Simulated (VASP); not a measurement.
OSZICAR of a VASP run on Na$_{2}$Te (space group Fm-3m):

File OSZICAR:
```
...
RMM:   3    -0.116678804030E+01   -0.85613E-04   -0.79778E-04   821   0.176E-01
RMM:   4    -0.116679103918E+01   -0.29989E-05   -0.32498E-05   880   0.469E-02
RMM:   5    -0.116679129006E+01   -0.25088E-06   -0.30687E-06   840   0.110E-02
RMM:   6    -0.116679129059E+01   -0.53274E-09   -0.43796E-07   864   0.406E-03
RMM:   7    -0.116679129404E+01   -0.34439E-08    0.62069E-09   855   0.160E-03
 Linear response to external field (no local field effect), progress :
  Direction:   2
       N       E                     dE             d eps       ncg     rms          rms(c)
RMM:   1    -0.112857648737E+01   -0.11286E+01   -0.31456E+00   729   0.603E+00
RMM:   2    -0.118185502413E+01   -0.53279E-01   -0.29315E-02   848   0.908E-01
RMM:   3    -0.118196779876E+01   -0.11277E-03   -0.86854E-04   817   0.182E-01
RMM:   4    -0.118197041611E+01   -0.26173E-05   -0.36022E-05   865   0.453E-02
RMM:   5    -0.118197058619E+01   -0.17008E-06   -0.32645E-06   852   0.113E-02
RMM:   6    -0.118197061236E+01   -0.26169E-07   -0.44917E-07   861   0.406E-03
RMM:   7    -0.118197060858E+01    0.37842E-08   -0.32488E-08   858   0.157E-03
 Linear response to external field (no local field effect), progress :
  Direction:   3
       N       E                     dE             d eps       ncg     rms          rms(c)
RMM:   1    -0.689497241198E+00   -0.68950E+00   -0.16058E+00   709   0.519E+00
RMM:   2    -0.725082922720E+00   -0.35586E-01   -0.17510E-02   840   0.759E-01
RMM:   3    -0.725124395379E+00   -0.41473E-04   -0.47283E-04   803   0.149E-01
RMM:   4    -0.725126389336E+00   -0.19940E-05   -0.32553E-05   850   0.416E-02
RMM:   5    -0.725126672083E+00   -0.28275E-06   -0.27359E-06   819   0.999E-03
RMM:   6    -0.725126697121E+00   -0.25038E-07   -0.50578E-07   845   0.389E-03
RMM:   7    -0.725126694163E+00    0.29585E-08   -0.96504E-08   808   0.165E-03
 Linear response to external field, progress :
  Direction:   1
       N       E                     dE             d eps       ncg     rms          rms(c)
RMM:   1    -0.977000355428E+00   -0.97700E+00   -0.26205E+00  1328   0.572E+00
RMM:   2    -0.102455832554E+01   -0.47558E-01   -0.26721E-02  1569   0.860E-01    0.215E+00
RMM:   3    -0.922538447571E+00    0.10202E+00   -0.11050E-01  1251   0.125E+00    0.109E+00
RMM:   4    -0.945324891388E+00   -0.22786E-01   -0.14027E-01  1273   0.140E+00    0.235E-01
RMM:   5    -0.965783871271E+00   -0.20459E-01   -0.48830E-03  1480   0.512E-01    0.339E-02
RMM:   6    -0.968055843188E+00   -0.22720E-02   -0.68455E-04  1374   0.140E-01    0.291E-02
RMM:   7    -0.968196164384E+00   -0.14032E-03   -0.11747E-04  1313   0.585E-02    0.129E-02
RMM:   8    -0.968595258776E+00   -0.39909E-03   -0.13650E-05  1311   0.311E-02    0.322E-03
RMM:   9    -0.968474745111E+00    0.12051E-03   -0.28824E-06  1469   0.128E-02    0.132E-03
RMM:  10    -0.968466490760E+00    0.82544E-05   -0.21548E-07  1665   0.292E-03    0.986E-04
RMM:  11    -0.968450396525E+00    0.16094E-04    0.14186E-06  1539   0.608E-04    0.261E-04
RMM:  12    -0.968453944068E+00   -0.35475E-05    0.15022E-07  1328   0.192E-04    0.168E-04
RMM:  13    -0.968457248405E+00   -0.33043E-05   -0.14041E-07  1081   0.152E-04    0.681E-05
RMM:  14    -0.968457262540E+00   -0.14136E-07    0.53991E-07   576   0.699E-05    0.240E-05
RMM:  15    -0.968456814668E+00    0.44787E-06   -0.12054E-08   386   0.584E-05    0.198E-06
 Linear response to external field, progress :
  Direction:   2
       N       E                     dE             d eps       ncg     rms          rms(c)
RMM:   1    -0.977090929525E+00   -0.97709E+00   -0.26214E+00  1333   0.573E+00
RMM:   2    -0.102455193948E+01   -0.47461E-01   -0.26128E-02  1575   0.860E-01    0.215E+00
RMM:   3    -0.922552998887E+00    0.10200E+00   -0.11050E-01  1254   0.125E+00    0.109E+00
RMM:   4    -0.945431774173E+00   -0.22879E-01   -0.14144E-01  1274   0.140E+00    0.237E-01
RMM:   5    -0.965619492654E+00   -0.20188E-01   -0.49564E-03  1496   0.515E-01    0.337E-02
RMM:   6    -0.968084520769E+00   -0.24650E-02   -0.72661E-04  1356   0.141E-01    0.283E-02
RMM:   7    -0.968185979661E+00   -0.10146E-03   -0.12678E-04  1314   0.606E-02    0.139E-02
RMM:   8    -0.968597186051E+00   -0.41121E-03   -0.15479E-05  1316   0.323E-02    0.323E-03
RMM:   9    -0.968474788236E+00    0.12240E-03   -0.29832E-06  1497   0.133E-02    0.137E-03
RMM:  10    -0.968466134889E+00    0.86533E-05    0.87786E-07  1666   0.313E-03    0.999E-04
RMM:  11    -0.968452462914E+00    0.13672E-04    0.19593E-07  1552   0.636E-04    0.268E-04
RMM:  12    -0.968454919805E+00   -0.24569E-05    0.67693E-07  1351   0.199E-04    0.201E-04
RMM:  13    -0.968456944447E+00   -0.20246E-05   -0.16127E-07  1028   0.119E-04    0.545E-05
RMM:  14    -0.968458173909E+00   -0.12295E-05   -0.23564E-07   756   0.837E-05    0.320E-05
RMM:  15    -0.968457864685E+00    0.30922E-06   -0.89717E-08   373   0.569E-05    0.241E-06
 Linear response to external field, progress :
  Direction:   3
       N       E                     dE             d eps       ncg     rms          rms(c)
RMM:   1    -0.977232521336E+00   -0.97723E+00   -0.26228E+00  1334   0.573E+00
RMM:   2    -0.102454866486E+01   -0.47316E-01   -0.25880E-02  1576   0.859E-01    0.215E+00
RMM:   3    -0.922553121542E+00    0.10200E+00   -0.11049E-01  1253   0.125E+00    0.109E+00
RMM:   4    -0.945432454654E+00   -0.22879E-01   -0.14144E-01  1275   0.140E+00    0.237E-01
RMM:   5    -0.965615810197E+00   -0.20183E-01   -0.49558E-03  1495   0.515E-01    0.337E-02
RMM:   6    -0.968084364801E+00   -0.24686E-02   -0.72655E-04  1359   0.141E-01    0.283E-02
RMM:   7    -0.968185937397E+00   -0.10157E-03   -0.12669E-04  1318   0.606E-02    0.139E-02
RMM:   8    -0.968597212044E+00   -0.41127E-03   -0.15385E-05  1314   0.322E-02    0.324E-03
RMM:   9    -0.968474763045E+00    0.12245E-03   -0.31382E-06  1493   0.133E-02    0.137E-03
RMM:  10    -0.968466137715E+00    0.86253E-05   -0.25587E-07  1671   0.313E-03    0.999E-04
RMM:  11    -0.968452439115E+00    0.13699E-04    0.39358E-10  1561   0.635E-04    0.271E-04
RMM:  12    -0.968454866812E+00   -0.24277E-05    0.23454E-07  1345   0.198E-04    0.202E-04
RMM:  13    -0.968456860123E+00   -0.19933E-05    0.71495E-08  1005   0.119E-04    0.553E-05
RMM:  14    -0.968458154546E+00   -0.12944E-05   -0.20004E-07   770   0.849E-05    0.324E-05
RMM:  15    -0.968457815230E+00    0.33932E-06   -0.40549E-08   383   0.565E-05    0.241E-06
 Linear response DOF=           2
 Linear response progress:
  Degree of freedom:   1/  2
       N       E                     dE             d eps       ncg     rms          rms(c)
RMM:   1    -0.157833603778E+00   -0.15783E+00   -0.33152E-01  1341   0.658E+00
RMM:   2    -0.161816069375E+00   -0.39825E-02   -0.23975E-02  1992   0.135E+00    0.194E-02
RMM:   3    -0.162002267774E+00   -0.18620E-03   -0.10698E-03  2371   0.283E-01    0.824E-03
RMM:   4    -0.162001837898E+00    0.42988E-06   -0.44839E-05  2515   0.629E-02    0.312E-03
RMM:   5    -0.161995603093E+00    0.62348E-05   -0.51207E-06  2588   0.192E-02    0.110E-03
RMM:   6    -0.161992147513E+00    0.34556E-05   -0.94799E-07  2429   0.477E-03    0.450E-04
RMM:   7    -0.161990563842E+00    0.15837E-05    0.40386E-08  2583   0.198E-03    0.208E-04
RMM:   8    -0.161989908952E+00    0.65489E-06    0.16520E-07  2641   0.807E-04    0.497E-05
RMM:   9    -0.161990031443E+00   -0.12249E-06   -0.11602E-07  2752   0.356E-04    0.287E-05
RMM:  10    -0.161990035194E+00   -0.37506E-08    0.31916E-08  2717   0.190E-04    0.101E-05
 Linear response progress:
  Degree of freedom:   2/  2
       N       E                     dE             d eps       ncg     rms          rms(c)
RMM:   1    -0.529583588005E-01   -0.52958E-01    0.87718E-02  1546   0.956E-01
RMM:   2    -0.533934581960E-01   -0.43510E-03   -0.16995E-03  1472   0.212E-01    0.628E-02
RMM:   3    -0.536217567735E-01   -0.22830E-03   -0.17436E-04  1485   0.626E-02    0.274E-02
RMM:   4    -0.539573876196E-01   -0.33563E-03   -0.83473E-05  1407   0.454E-02    0.116E-02
RMM:   5    -0.540342688934E-01   -0.76881E-04   -0.61811E-06  1582   0.170E-02    0.659E-03
RMM:   6    -0.540245342715E-01    0.97346E-05   -0.54860E-07  1500   0.443E-03    0.319E-03
RMM:   7    -0.540128650619E-01    0.11669E-04   -0.51245E-08  1484   0.137E-03    0.266E-04
RMM:   8    -0.540134194304E-01   -0.55437E-06   -0.25024E-09  1557   0.394E-04    0.473E-04
RMM:   9    -0.540139814209E-01   -0.56199E-06    0.11766E-08  1494   0.160E-04    0.696E-05
RMM:  10    -0.540142615962E-01   -0.28018E-06    0.52372E-09  1423   0.643E-05    0.249E-05
RMM:  11    -0.540143153114E-01   -0.53715E-07    0.57262E-08  1591   0.263E-05    0.418E-06
RMM:  12    -0.540142984779E-01    0.16833E-07    0.47026E-08  1530   0.870E-06    0.607E-07
RMM:  13    -0.540142957803E-01    0.26976E-08   -0.21767E-08  1095   0.345E-06    0.393E-07
 Linear response finished
```

**Question.** Which electronic solver shows in the log?

**Answer.** It is RMM-DIIS, which VASP uses here for the linear response. It doesn't show the solver of the ground state: the INCAR had ALGO = Normal, which stands for blocked Davidson.

**Question.** Did the linear-response loops finish, and is their E the crystal's total energy?

**Answer.** They finished, each well before the limit of NELM = 100 steps. Their E belongs to the response to a field or displacement and isn't the total energy. The run had EDIFF = 1E-8 (LDA (Ceperley-Alder, Perdew-Zunger), plane waves, VASP's LDA PAW potentials (set 64)).

The structure comes from a computed database's Na2Te entry (Fm-3m); how it stands against other phases isn't given here. It was relaxed first, which changed the volume by -6 %.
